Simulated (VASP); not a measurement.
# TiAs (zincblende type) (F-43m) in VASP: a series of runs, part 2 of 2

VASP 6.6.1. The steps go on from the part before.

### 3 Single point, PBE (20.39 Å³/atom)

This run uses another cell than the first one, of 20.39 Å³/atom.

INCAR

```
SYSTEM = TiAs
ALGO = Normal ; EDIFF = 1E-6
ENCUT = 500 ; GGA = PE
GGA_COMPAT = .FALSE. ; ISIF = 2
ISMEAR = -1 ; LASPH = .TRUE.
LCHARG = .TRUE. ; LELF = .TRUE.
LREAL = .FALSE. ; LVHAR = .TRUE.
LWAVE = .FALSE. ; NBANDS = 16
NELM = 120 ; PREC = Accurate
SIGMA = 0.1
```

KPOINTS

```
k-points
0
G
  11 11 11
  0 0 0
```

POSCAR

```
TiAs
1.0
    0.0000000000      2.7320754441      2.7320754441
    2.7320754441      0.0000000000      2.7320754441
    2.7320754441      2.7320754441      0.0000000000
Ti As
1 1
Direct
    0.0000000000      0.0000000000      0.0000000000
    0.2500000000      0.2500000000      0.2500000000
```

Potentials or basis: VASP PAW PBE potentials, release 64 (Ti_sv, As).

Run with:

```
$ cat potpaw_PBE.64/Ti_sv/POTCAR potpaw_PBE.64/As/POTCAR > POTCAR
$ mpirun -np 1 vasp_std > vasp.out
```

Run time: 19 s. Hardware: 1 thread of Intel Xeon 8481C, shared host; peak memory 0.18 GiB.

The run converged. Its results:

```yaml
Free_energy: -12.7778 eV
Pressure: 16.7 GPa
Band_gap_on_the_k_mesh: zero (an odd number of electrons rules out a gap without spin polarisation)
```

Levels at points of the mesh, in eV from the Fermi level:
```
           k point  band 5  band 6  band 7  band 8  band 9  band 10  band 11  band 12
(0.00, 0.00, 0.00)  -12.03   -2.77   -2.77   -2.77    0.53     0.53     3.71     5.61
```

Caveat: the cell stands under pressure; an odd number of electrons without spin polarisation forces a metal; a magnetic or distorted state may lie lower.

### 4 Single point, PBE (13.20 Å³/atom)

This run uses another cell than the first one, of 13.20 Å³/atom.

INCAR

```
SYSTEM = TiAs
  PREC = Accurate
  ENCUT = 500
  EDIFF = 1E-6
  ISMEAR = -1
  SIGMA = 0.1
  LREAL = .False.
  LASPH = .True.
  NELM = 120
  ALGO = Normal
  ISIF = 2
  LWAVE = .False.
  LCHARG = .False.
  GGA = PE
  NBANDS = 16
  GGA_COMPAT = .False.
```

KPOINTS

```
Automatic mesh
0
Gamma
  11 11 11
  0 0 0
```

POSCAR

```
TiAs
1.0
    0.0000000000      2.3630556123      2.3630556123
    2.3630556123      0.0000000000      2.3630556123
    2.3630556123      2.3630556123      0.0000000000
Ti As
1 1
Direct
    0.0000000000      0.0000000000      0.0000000000
    0.2500000000      0.2500000000      0.2500000000
```

Run with:

```
$ cat potpaw_PBE.64/Ti_sv/POTCAR potpaw_PBE.64/As/POTCAR > POTCAR
$ mpirun -np 1 vasp_std > vasp.out
```

Run time: 16 s. Hardware: 1 thread of Intel Xeon 8481C, shared host; peak memory 0.15 GiB.

The run converged. Its results:

* Free energy: -7.2902 eV
* Pressure: 139.3 GPa
* Band gap on the k mesh: zero (an odd number of electrons rules out a gap without spin polarisation)

Levels at points of the mesh, in eV from the Fermi level:
| k point | band 6 | band 7 | band 8 | band 9 | band 10 | band 11 |
| --- | --- | --- | --- | --- | --- | --- |
| (0.00, 0.00, 0.00) | -3.58 | -3.58 | -3.58 | 0.84 | 0.84 | 6.58 |

Caveat: the cell stands under pressure; an odd number of electrons without spin polarisation forces a metal; a magnetic or distorted state may lie lower.

### 5 Single point, PBE (23.99 Å³/atom)

This run uses another cell than the first one, of 23.99 Å³/atom.

INCAR

```
PREC = Accurate
ENCUT = 500
EDIFF = 1E-6
ISMEAR = -1
SIGMA = 0.1
LREAL = False
LASPH = True
NELM = 120
ALGO = Normal
ISIF = 2
LWAVE = False
LCHARG = True
GGA = PE
LELF = True
LVHAR = True
NBANDS = 16
GGA_COMPAT = False
```

KPOINTS

```
regular mesh
0
Gamma
  11 11 11
```

POSCAR

```
TiAs
1.0
    0.0000000000      2.8841624123      2.8841624123
    2.8841624123      0.0000000000      2.8841624123
    2.8841624123      2.8841624123      0.0000000000
Ti As
1 1
Direct
    0.0000000000      0.0000000000      0.0000000000
    0.2500000000      0.2500000000      0.2500000000
```

Potentials or basis: VASP PAW PBE potentials, release 64 (Ti_sv, As).

Run with:

```
$ cat potpaw_PBE.64/Ti_sv/POTCAR potpaw_PBE.64/As/POTCAR > POTCAR
$ mpirun -np 1 vasp_std > vasp.out
```

OUTCAR:

```text
PREC = Accurate
   ENCUT = 500
   EDIFF = 1E-6
   ISMEAR = -1
   LREAL = False
   LASPH = True
   NELM = 120
   ISIF = 2
   GGA = PE

 ion  position               nearest neighbor table
   1  0.000  0.000  0.000-   2 2.50   2 2.50   2 2.50   2 2.50
   2  0.250  0.250  0.250-   1 2.50   1 2.50   1 2.50   1 2.50

  LATTYP: Found a face centered cubic cell.
 ALAT       =     5.7683248246

  Lattice vectors:

 A1 = (   0.0000000000,   2.8841624123,   2.8841624123)
[... 641 lines left out ...]

------------------------ aborting loop because EDIFF is reached ----------------------------------------

  FORCE on cell =-STRESS in cart. coord.  units (eV):
  Direction    XX          YY          ZZ          XY          YZ          ZX
  --------------------------------------------------------------------------------------
  -------------------------------------------------------------------------------------
  Total        0.0544704      0.0544704      0.0544704     -0.0000000     -0.0000000      0.0000000
  in kB        1.8187873      1.8187873      1.8187873     -0.0000000     -0.0000000      0.0000000
  external PRESSURE =       1.8187873 kB  Pullay stress =       0.0000000 kB

 VOLUME and BASIS-vectors are now :
 -----------------------------------------------------------------------------
  energy-cutoff  :      500.00
  volume of cell :       47.98
      direct lattice vectors                 reciprocal lattice vectors
     0.000000000  2.884162412  2.884162412    -0.173360556  0.173360556  0.173360556
     2.884162412  0.000000000  2.884162412     0.173360556 -0.173360556  0.173360556
     2.884162412  2.884162412  0.000000000     0.173360556  0.173360556 -0.173360556

 POSITION                                       TOTAL-FORCE (eV/Angst)
 -----------------------------------------------------------------------------------
      0.00000      0.00000      0.00000         0.000000      0.000000      0.000000
      1.44208      1.44208      1.44208        -0.000000     -0.000000     -0.000000
 -----------------------------------------------------------------------------------
    total drift:                                0.000000      0.000000      0.000000

  FREE ENERGIE OF THE ION-ELECTRON SYSTEM (eV)
  ---------------------------------------------------
  free  energy   TOTEN  =       -13.1094745964 eV

  energy  without entropy=      -13.0355739042  energy(sigma->0) =      -13.07252425
```

It took 35 s on 1 thread of Intel Xeon 8481C, shared host; peak memory 0.19 GiB.

What came out:

- Free energy: -13.1095 eV
- Pressure: 0.2 GPa
- Band gap on the k mesh: zero (an odd number of electrons rules out a gap without spin polarisation)

Caveat: an odd number of electrons without spin polarisation forces a metal; a magnetic or distorted state may lie lower.

### 6 The runs side by side

| cell | gap on the mesh (eV) | pressure (GPa) |
| --- | --- | --- |
| a = 3.126 Å, angles 60.0°, 2 atoms | none | 267.1 |
| a = 3.864 Å, angles 60.0°, 2 atoms | none | 16.7 |
| a = 3.342 Å, angles 60.0°, 2 atoms | none | 139.3 |
| a = 4.079 Å, angles 60.0°, 2 atoms | none | 0.2 |

Alike in all rows: task single point; level PBE; potentials or basis VASP PAW PBE potentials, release 64 (Ti_sv, As); no spin polarisation; k mesh 11 × 11 × 11; cutoff (eV) 500; smearing fermi-dirac 0.1 eV.

Caveats: an odd number of electrons without spin polarisation forces a metal; a magnetic or distorted state may lie lower; the cell stands under pressure (at least some runs).

Absolute energies hang on the potentials; compare differences alone.
